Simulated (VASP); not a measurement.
# A VASP study of InSe (PBEsol): structure first, properties next, part 2 of 5

How well does PBEsol reproduce what experiment finds for InSe? The cell is relaxed first, and properties follow on it. The start is a cell from a database of measured crystal structures.

VASP 6.6.1; PBEsol; plane waves and PAW (In_d, Se).

So far, gap on the k-mesh (eV): step 2 (full relaxation (PBEsol)) 0.418. The relaxed cell has a = 4.009, c = 17.016 Å (conventional setting).

The database entry behind the starting cell differs from later determinations by our own check (c about 1.7 % long), so it need not match the best structure at ambient conditions.

## (3) Second relaxation

A relaxation keeps the plane waves of the cell it began with, so it is repeated from the new cell, on a basis made for it. The mesh changes with the cell too.

INCAR reads:

```
SYSTEM = InSe
PREC = Accurate
ENCUT = 400
EDIFF = 1E-06
NELM = 100
ISMEAR = 0
SIGMA = 0.05
LREAL = .FALSE.
ALGO = Normal
GGA = PS
NBANDS = 47
LORBIT = 11
LWAVE = .FALSE.
LCHARG = .FALSE.
KPAR = 4
IBRION = 2
NSW = 60
ISIF = 3
EDIFFG = -0.01
```

POSCAR reads:

```
InSe
1.0
    4.0086125640      0.0000000000      0.0000000000
   -2.0043062820      3.4715603143      0.0000000000
    0.0000000000      0.0000000000     17.0163303902
In Se
4 4
Direct
    0.3333333333      0.6666666667      0.1684575459
    0.6666666667      0.3333333333      0.6684575459
    0.3333333333      0.6666666667      0.3315424541
    0.6666666667      0.3333333333      0.8315424541
    0.3333333333      0.6666666667      0.5932643423
    0.6666666667      0.3333333333      0.0932643423
    0.3333333333      0.6666666667      0.9067356577
    0.6666666667      0.3333333333      0.4067356577
```

KPOINTS reads:

```
Automatic mesh
0
Gamma
7 7 2
0 0 0
```

PAW data sets: In_d and Se (PBE family, release 64).

Launch:

```
mpirun -np 4 vasp_std
```

What it wrote:

```text
[banner, memory and clock lines left out]
running    4 mpi-ranks, on    1 nodes
 distrk:  each k-point on    1 cores,    4 groups
 distr:  one band on    1 cores,    1 groups

 POSCAR found type information on POSCAR InSe
 POSCAR found :  2 types and       8 ions
 [... a notice as in an earlier step ...]

 LDA part: xc-table for (Slater+PW92), standard interpolation
 POSCAR, INCAR and KPOINTS ok, starting setup
 FFT: planning ... GRIDC
 FFT: planning ... GRID_SOFT
 FFT: planning ... GRID
 WAVECAR not read
 entering main loop
       N       E                     dE             d eps       ncg     rms          rms(c)
DAV:   1     0.707865679242E+03    0.70787E+03   -0.29570E+04  1520   0.150E+03
DAV:   2     0.705614048181E+02   -0.63730E+03   -0.61894E+03  1504   0.415E+02
DAV:   3    -0.259996304036E+02   -0.96561E+02   -0.93457E+02  1852   0.181E+02
DAV:   4    -0.318966858253E+02   -0.58971E+01   -0.58615E+01  1808   0.445E+01
DAV:   5    -0.321176922695E+02   -0.22101E+00   -0.22094E+00  1956   0.843E+00    0.984E+00
DAV:   6    -0.312461273782E+02    0.87156E+00   -0.15009E+00  2009   0.171E+01    0.564E+00
DAV:   7    -0.311913099080E+02    0.54817E-01   -0.91181E-01  2205   0.596E+00    0.131E+00
DAV:   8    -0.311822792198E+02    0.90307E-02   -0.99628E-02  2208   0.316E+00    0.969E-01
DAV:   9    -0.311827121753E+02   -0.43296E-03   -0.15933E-02  1819   0.502E-01    0.385E-01
DAV:  10    -0.311826475451E+02    0.64630E-04   -0.15499E-03  2424   0.398E-01    0.192E-01
DAV:  11    -0.311828207784E+02   -0.17323E-03   -0.68038E-04  2042   0.166E-01    0.569E-02
DAV:  12    -0.311828057027E+02    0.15076E-04   -0.72056E-05  2248   0.646E-02    0.294E-02
DAV:  13    -0.311828140373E+02   -0.83346E-05   -0.19186E-05  1912   0.223E-02    0.931E-03
DAV:  14    -0.311828138810E+02    0.15630E-06   -0.32816E-06  1368   0.214E-02
   1 F= -.31182814E+02 E0= -.31182814E+02  d E =-.311828E+02
 curvature:   0.00 expect dE= 0.000E+00 dE for cont linesearch  0.000E+00
 trial: gam= 0.00000 g(F)=  0.162E-04 g(S)=  0.801E-04 ort = 0.000E+00 (trialstep = 0.100E+01)
 search vector abs. value=  0.962E-04
 reached required accuracy - stopping structural energy minimisation
```

Run time: 28 s. Hardware: 4 MPI ranks of Intel Xeon Platinum 8488C (Sapphire Rapids), shared host; peak memory 1.3 GiB.

OUTCAR, selected parts (step 3):

```text
  LATTYP: Found a hexagonal cell.
 ALAT       =     4.0086125640
 C/A-ratio  =     4.2449426375

 Found     16 irreducible k-points:

   k-points           NKPTS =     16   k-points in BZ     NKDIM =     16   number of bands    NBANDS=     47

   ENCUT  =  400.0 eV  29.40 Ry    5.42 a.u.   6.54  6.54 27.75*2*pi/ulx,y,z

   NELECT =      76.0000    total number of electrons

 E-fermi :   3.9874

 k-point     1 :       0.0000    0.0000    0.0000
  band No.  band energies     occupation
    ...
     34       2.6558      2.00000
     35       2.6558      2.00000
     36       2.7356      2.00000
     37       2.7356      2.00000
     38       3.7830      2.00000
     39       4.2011      0.00000
     40       5.4373      0.00000
     41       5.8811      0.00000
     42       5.8823      0.00000
     43       8.0504      0.00000
    ...

 k-point     2 :       0.1429    0.0000    0.0000
  band No.  band energies     occupation
    ...
     34       2.3418      2.00000
     35       2.4269      2.00000
     36       2.5375      2.00000
     37       2.7286      2.00000
     38       3.6346      2.00000
     39       5.2671      0.00000
     40       5.8994      0.00000
     41       6.5090      0.00000
     42       6.6841      0.00000
     43       7.3216      0.00000
    ...

  Total       -0.0797721     -0.0797721     -0.0235084      0.0000000      0.0000000      0.0000000
  in kB       -0.5397306     -0.5397306     -0.1590557      0.0000000      0.0000000      0.0000000
  external PRESSURE =      -0.4128390 kB  Pullay stress =       0.0000000 kB

  energy-cutoff  :      400.00
  volume of cell :      236.80
      direct lattice vectors                 reciprocal lattice vectors
     4.008612564  0.000000000  0.000000000     0.249462871  0.144027456  0.000000000
    -2.004306282  3.471560314  0.000000000     0.000000000  0.288054912  0.000000000
     0.000000000  0.000000000 17.016330390     0.000000000  0.000000000  0.058767077

 POSITION                                       TOTAL-FORCE (eV/Angst)
 -----------------------------------------------------------------------------------
     -0.00000      2.31437      2.86653         0.000000     -0.000000     -0.004749
      2.00431      1.15719     11.37469        -0.000000      0.000000     -0.004749
     -0.00000      2.31437      5.64164         0.000000     -0.000000      0.004749
      2.00431      1.15719     14.14980        -0.000000      0.000000      0.004749
     -0.00000      2.31437     10.09518        -0.000000      0.000000     -0.007820
      2.00431      1.15719      1.58702         0.000000     -0.000000     -0.007820
     -0.00000      2.31437     15.42931        -0.000000      0.000000      0.007820
      2.00431      1.15719      6.92115         0.000000     -0.000000      0.007820
 -----------------------------------------------------------------------------------
    total drift:                               -0.000000      0.000000      0.000000

  FREE ENERGIE OF THE ION-ELECTRON SYSTEM (eV)
  ---------------------------------------------------
  free  energy   TOTEN  =       -31.1828138810 eV

  energy  without entropy=      -31.1828138810  energy(sigma->0) =      -31.18281388

 total charge
# of ion       s       p       d       tot
------------------------------------------
    1        0.858   0.675   9.885  11.418
    2        0.858   0.675   9.885  11.418
    3        0.858   0.675   9.885  11.418
    4        0.858   0.675   9.885  11.418
    5        1.474   2.324   0.023   3.821
    6        1.474   2.324   0.023   3.821
    7        1.474   2.324   0.023   3.821
    8        1.474   2.324   0.023   3.821
--------------------------------------------------
tot          9.332  11.995  39.631  60.957

[... 4 parts as in an earlier step ...]

[... 7 further parts left out ...]
```

Little changed from the start: no atom moved by 0.005 Å and no cell edge by 0.1 %.

This step gave:

| Item | Value |
| --- | --- |
| irreducible k-points | 16 |
| Fermi energy | 3.987 eV |
| pressure | -0.04128 GPa |
| SCF cycles over all ionic steps | 14 |
| gap on the k-mesh | 0.4181 eV |
| least direct gap on the k-mesh | 0.4181 eV |

It ends with a largest force of 0.008 eV/Å and a pressure of -0.04 GPa. The volume moved by under 0.01 %: the run met its threshold at the first step.

## (4) Single point with fields (PBEsol)

A single point on the relaxed cell gives a clean self-consistent state, with density, ELF and potential written out.

Changes to INCAR since step 3:

```diff
@@ -13,7 +13,5 @@
 LWAVE = .FALSE.
-LCHARG = .FALSE.
-KPAR = 4
-IBRION = 2
-NSW = 60
-ISIF = 3
-EDIFFG = -0.01
+LCHARG = .TRUE.
+ISIF = 2
+LELF = .TRUE.
+LVHAR = .TRUE.
```

POSCAR is that of step 3.

KPOINTS is that of step 3.

Launch:

```
mpirun -np 4 vasp_std
```

What it wrote:

```text
[banner, memory and clock lines left out]
running    4 mpi-ranks, on    1 nodes
 distrk:  each k-point on    4 cores,    1 groups
 distr:  one band on    1 cores,    4 groups

 POSCAR found type information on POSCAR InSe
 POSCAR found :  2 types and       8 ions
 [... a notice as in an earlier step ...]

 LDA part: xc-table for (Slater+PW92), standard interpolation
|                                                                             |
|           W    W    AA    RRRRR   N    N  II  N    N   GGGG   !!!           |
|           W    W   A  A   R    R  NN   N  II  NN   N  G    G  !!!           |
|           W    W  A    A  R    R  N N  N  II  N N  N  G       !!!           |
|           W WW W  AAAAAA  RRRRR   N  N N  II  N  N N  G  GGG   !            |
|           WW  WW  A    A  R   R   N   NN  II  N   NN  G    G                |
|           W    W  A    A  R    R  N    N  II  N    N   GGGG   !!!           |
|                                                                             |
|     The number of bands has been changed from the values supplied in        |
|     The orbitals not found in the WAVECAR file will be initialized with     |
|     random numbers, which is usually adequate. For correlated               |
|     calculations, however, you should redo the groundstate calculation.     |
|     I found NBANDS = 47. Now, NBANDS = 48.                                  |
|                                                                             |

 POSCAR, INCAR and KPOINTS ok, starting setup
 FFT: planning ... GRIDC
 FFT: planning ... GRID_SOFT
 FFT: planning ... GRID
 WAVECAR not read
 entering main loop
       N       E                     dE             d eps       ncg     rms          rms(c)
DAV:   1     0.711216001216E+03    0.71122E+03   -0.29381E+04  1536   0.146E+03
DAV:   2     0.720768783768E+02   -0.63914E+03   -0.61863E+03  1552   0.412E+02
DAV:   3    -0.258575375368E+02   -0.97934E+02   -0.95308E+02  1856   0.179E+02
DAV:   4    -0.318872640624E+02   -0.60297E+01   -0.59832E+01  1856   0.447E+01
DAV:   5    -0.321175456845E+02   -0.23028E+00   -0.23022E+00  1944   0.853E+00    0.979E+00
DAV:   6    -0.312457733820E+02    0.87177E+00   -0.13623E+00  1992   0.167E+01    0.574E+00
DAV:   7    -0.311922112195E+02    0.53562E-01   -0.92499E-01  2224   0.600E+00    0.128E+00
DAV:   8    -0.311822659155E+02    0.99453E-02   -0.10503E-01  2232   0.327E+00    0.100E+00
DAV:   9    -0.311826715598E+02   -0.40564E-03   -0.16065E-02  1736   0.501E-01    0.454E-01
DAV:  10    -0.311826565164E+02    0.15043E-04   -0.16486E-03  2496   0.379E-01    0.203E-01
DAV:  11    -0.311828223640E+02   -0.16585E-03   -0.69304E-04  1904   0.205E-01    0.642E-02
DAV:  12    -0.311828050532E+02    0.17311E-04   -0.85941E-05  2152   0.839E-02    0.339E-02
DAV:  13    -0.311828130794E+02   -0.80262E-05   -0.17994E-05  1952   0.208E-02    0.170E-02
DAV:  14    -0.311828139264E+02   -0.84709E-06   -0.40677E-06  1504   0.230E-02
   1 F= -.31182814E+02 E0= -.31182814E+02  d E =-.185412E-10
```

The job ended after 33 s (4 MPI ranks; peak memory 0.71 GiB).

Parts of OUTCAR (step 4):

```text
 Found     16 irreducible k-points:

   k-points           NKPTS =     16   k-points in BZ     NKDIM =     16   number of bands    NBANDS=     48

   NELECT =      76.0000    total number of electrons

 E-fermi :   3.9876

 k-point     1 :       0.0000    0.0000    0.0000
  band No.  band energies     occupation
    ...
     34       2.6558      2.00000
     35       2.6558      2.00000
     36       2.7356      2.00000
     37       2.7356      2.00000
     38       3.7829      2.00000
     39       4.2011      0.00000
     40       5.4373      0.00000
     41       5.8811      0.00000
     42       5.8823      0.00000
     43       8.0504      0.00000
    ...

 k-point     2 :       0.1429    0.0000    0.0000
  band No.  band energies     occupation
    ...
     34       2.3417      2.00000
     35       2.4268      2.00000
     36       2.5374      2.00000
     37       2.7286      2.00000
     38       3.6346      2.00000
     39       5.2670      0.00000
     40       5.8994      0.00000
     41       6.5090      0.00000
     42       6.6841      0.00000
     43       7.3216      0.00000
    ...

  Total       -0.0802394     -0.0802394     -0.0240963      0.0000000      0.0000000     -0.0000000
  in kB       -0.5428921     -0.5428921     -0.1630331      0.0000000      0.0000000     -0.0000000
  external PRESSURE =      -0.4162724 kB  Pullay stress =       0.0000000 kB

 POSITION                                       TOTAL-FORCE (eV/Angst)
 -----------------------------------------------------------------------------------
     -0.00000      2.31437      2.86653         0.000000     -0.000000     -0.004898
      2.00431      1.15719     11.37469         0.000000      0.000000     -0.004898
     -0.00000      2.31437      5.64164         0.000000     -0.000000      0.004898
      2.00431      1.15719     14.14980         0.000000     -0.000000      0.004898
     -0.00000      2.31437     10.09518        -0.000000     -0.000000     -0.007554
      2.00431      1.15719      1.58702         0.000000      0.000000     -0.007554
     -0.00000      2.31437     15.42931        -0.000000     -0.000000      0.007554
      2.00431      1.15719      6.92115         0.000000      0.000000      0.007554
 -----------------------------------------------------------------------------------
    total drift:                               -0.000000      0.000000      0.000000

  FREE ENERGIE OF THE ION-ELECTRON SYSTEM (eV)
  ---------------------------------------------------
  free  energy   TOTEN  =       -31.1828139264 eV

  energy  without entropy=      -31.1828139264  energy(sigma->0) =      -31.18281393

[... 9 parts as in an earlier step ...]

[... 5 further parts left out ...]
```

This step gave:

```yaml
scf_cycles: 14
bands: 48
fermi_energy: 3.988 eV
pressure: -0.04163 GPa
gap_on_the_k_mesh: 0.4182 eV
least_direct_gap_on_the_k_mesh: 0.4182 eV
```

Valence electrons inside each PAW sphere by angular momentum. Sphere charges, by row:

| atom | s (e) | p (e) | d (e) | tot (e) |
| --- | --- | --- | --- | --- |
| In1 | 0.858 | 0.675 | 9.885 | 11.42 |
| In2 | 0.858 | 0.675 | 9.885 | 11.42 |
| In3 | 0.858 | 0.675 | 9.885 | 11.42 |
| In4 | 0.858 | 0.675 | 9.885 | 11.42 |
| Se5 | 1.474 | 2.324 | 0.023 | 3.821 |
| Se6 | 1.474 | 2.324 | 0.023 | 3.821 |
| Se7 | 1.474 | 2.324 | 0.023 | 3.821 |
| Se8 | 1.474 | 2.324 | 0.023 | 3.821 |

Electrostatic potential energy in the ac plane at fractional y = 0.333, with atoms of In and Se within 0.2 Å of it. With pseudopotentials it is smooth inside the atoms' cores, unlike the true potential.

Values in eV, 24 rows by 14 columns, each cell a mean:
```
  4   4   4   4   4   4   4   4   4   4   4   4   4   4
  2   1   0   0   1   2   3   3   2   2   2   3   3   3
  0   0  -1  -1   0   0  -2  -7 -17 -21 -18 -11  -3   0
  0   1   2   2   0  -2 -21 -49 -65 -66 -66 -59 -27  -6
  0   2   3   3   1  -2 -16 -41 -60 -63 -61 -51 -22  -5
  2   3   3   3   3   2   0  -3  -8 -11  -9  -5  -1   1
  2   3   3   3   2   1  -2  -9 -20 -25 -22 -14  -3   0
  0   2   3   2   1  -2 -22 -51 -66 -67 -67 -61 -29  -7
  0   1   1   1   0  -2 -14 -37 -57 -60 -58 -47 -19  -4
  0  -1  -2  -1   0   1   0  -2  -6  -8  -7  -3   0   1
  3   2   1   1   2   3   3   3   3   3   3   3   4   3
  4   4   4   4   4   4   4   4   4   4   4   4   4   4
  4   4   5   4   4   4   2   1  -3  -5  -4  -1   2   3
  2   3   4   4   3   0  -9 -30 -41 -37 -40 -37 -13  -2
  0   1   1   1   1  -1 -13 -37 -43 -33 -40 -44 -18  -3
 -1  -2  -2  -2  -1   0  -1  -4 -11 -14 -12  -6  -1   0
  0  -1  -2  -2  -1   1   2   3   3   3   3   3   2   1
  2   2   1   1   2   2   3   3   4   4   4   4   3   3
  2   1   0   1   1   2   3   3   4   4   4   4   3   2
 -1  -2  -3  -2  -1   0   2   2   2   2   2   2   2   1
 -1  -1  -2  -1  -1  -1  -3 -11 -23 -28 -25 -16  -4  -1
  1   2   2   2   1  -1 -15 -42 -42 -26 -37 -48 -22  -4
  3   4   4   4   3   2  -4 -18 -33 -35 -34 -26  -7   0
  4   5   5   5   4   4   4   3   2   1   1   2   3   4
```
Columns run along a (4.0 Å; values clipped at the 3rd and 97th percentile), rows up along c (17.0 Å). Atoms in or near the plane, at fractional coordinates: In at (0.67, 0.67), In at (0.67, 0.83), Se at (0.67, 0.09), Se at (0.67, 0.41).

ELF in the ac plane at fractional y = 0.333, with atoms of In and Se within 0.2 Å of it. It is the smooth field of the valence electrons, not physical close to the nuclei.

Values, 24 rows by 14 columns, each cell a mean:
```
0.22 0.34 0.41 0.38 0.25 0.14 0.06 0.04 0.05 0.06 0.06 0.04 0.05 0.10
0.59 0.68 0.72 0.71 0.62 0.47 0.25 0.14 0.09 0.09 0.09 0.11 0.21 0.38
0.59 0.67 0.70 0.69 0.62 0.47 0.28 0.24 0.24 0.23 0.24 0.24 0.26 0.39
0.33 0.41 0.45 0.44 0.36 0.26 0.29 0.21 0.07 0.06 0.06 0.14 0.29 0.26
0.22 0.17 0.13 0.15 0.21 0.25 0.32 0.27 0.13 0.10 0.12 0.21 0.32 0.27
0.25 0.10 0.04 0.06 0.20 0.36 0.44 0.45 0.44 0.44 0.44 0.45 0.45 0.41
0.24 0.11 0.05 0.07 0.20 0.33 0.38 0.39 0.38 0.36 0.37 0.39 0.39 0.36
0.22 0.21 0.20 0.20 0.23 0.24 0.31 0.21 0.06 0.05 0.05 0.14 0.31 0.27
0.41 0.51 0.55 0.53 0.44 0.31 0.28 0.24 0.13 0.10 0.12 0.20 0.28 0.27
0.62 0.70 0.72 0.71 0.65 0.51 0.30 0.21 0.21 0.21 0.21 0.20 0.27 0.43
0.52 0.64 0.69 0.67 0.56 0.40 0.19 0.10 0.06 0.05 0.06 0.07 0.16 0.31
0.12 0.19 0.25 0.22 0.13 0.07 0.05 0.09 0.16 0.19 0.17 0.12 0.06 0.06
0.15 0.05 0.02 0.03 0.12 0.30 0.58 0.75 0.85 0.87 0.86 0.80 0.63 0.42
0.47 0.19 0.06 0.10 0.39 0.68 0.84 0.87 0.83 0.78 0.81 0.86 0.86 0.77
0.49 0.26 0.15 0.19 0.43 0.68 0.82 0.82 0.68 0.56 0.64 0.78 0.83 0.76
0.27 0.21 0.21 0.21 0.25 0.39 0.60 0.69 0.72 0.72 0.72 0.71 0.63 0.48
0.23 0.25 0.27 0.26 0.24 0.23 0.23 0.25 0.28 0.29 0.29 0.26 0.23 0.23
0.31 0.39 0.42 0.41 0.34 0.23 0.11 0.06 0.03 0.03 0.03 0.05 0.09 0.18
0.29 0.35 0.38 0.37 0.31 0.23 0.12 0.08 0.06 0.06 0.06 0.07 0.11 0.18
0.22 0.24 0.26 0.25 0.22 0.24 0.31 0.37 0.42 0.44 0.43 0.40 0.33 0.27
0.33 0.22 0.19 0.20 0.29 0.49 0.70 0.77 0.76 0.74 0.75 0.77 0.73 0.59
0.52 0.26 0.13 0.18 0.45 0.71 0.84 0.83 0.67 0.53 0.62 0.78 0.84 0.78
0.41 0.14 0.04 0.08 0.33 0.62 0.83 0.88 0.88 0.87 0.88 0.89 0.85 0.73
0.08 0.03 0.03 0.03 0.06 0.17 0.39 0.56 0.71 0.75 0.72 0.63 0.43 0.25
```
Columns run along a (4.0 Å), rows up along c (17.0 Å). Atoms in or near the plane, at fractional coordinates: In at (0.67, 0.67), In at (0.67, 0.83), Se at (0.67, 0.09), Se at (0.67, 0.41).

Valence density in the ac plane at fractional y = 0.333, with atoms of In and Se within 0.2 Å of it. It is the smooth field of the valence electrons, not physical close to the nuclei.

Ten steps, logarithmic in the rise over the least value, from '_' (0.02 × 1e0 e/Å³) to '@' (8.73 × 1e0 e/Å³), each cell a mean:
```
____________________________
::::::::::....__________....
::::::::::::::--======--::::
::::....::::==##@@@@@@%%++--
..______..::==**%%@@%%##==::
__________..::----==----::..
__________..::--++++++==::..
..........::==##@@@@@@%%++--
::::::::::::==**%%%%%%##==--
::::--::::::::::::--::::::::
....::::....______________..
____________________________
____________..::------::::..
..______..::==============--
::......::--======::--====--
::::::::::::------==------::
..::::::....................
__........__________________
..........__________________
::::::::::........::........
::::::::::::--==========----
::......::--====--__--====--
..______..::--==========--::
____________....::::::::..__
```
Columns run along a (4.0 Å), rows up along c (17.0 Å). Atoms in or near the plane, at fractional coordinates: In at (0.67, 0.67), In at (0.67, 0.83), Se at (0.67, 0.09), Se at (0.67, 0.41).

In this run the pressure is -0.04 GPa, small enough to go on.

[end of part 2 of 5]

[Lines on the potential files, build, host, timing and source positions are cut from VASP's logs without a mark.]

[Logs are printed without paths, hosts, clocks, repeated set-up lines and the standing remarks that a program may print on its own settings, such as how far it seeks lower states.]

[Hosts, paths, dates, database ids (printed as entryN), source tags and the programs' standing remarks are cut or masked in the printed files.]

[A measured line is paired with the nearest computed mode of its activity, which favours agreement.]

[In band tables of VASP the shares of atoms and orbitals are scaled to a sum of 1 inside the atoms' spheres.]
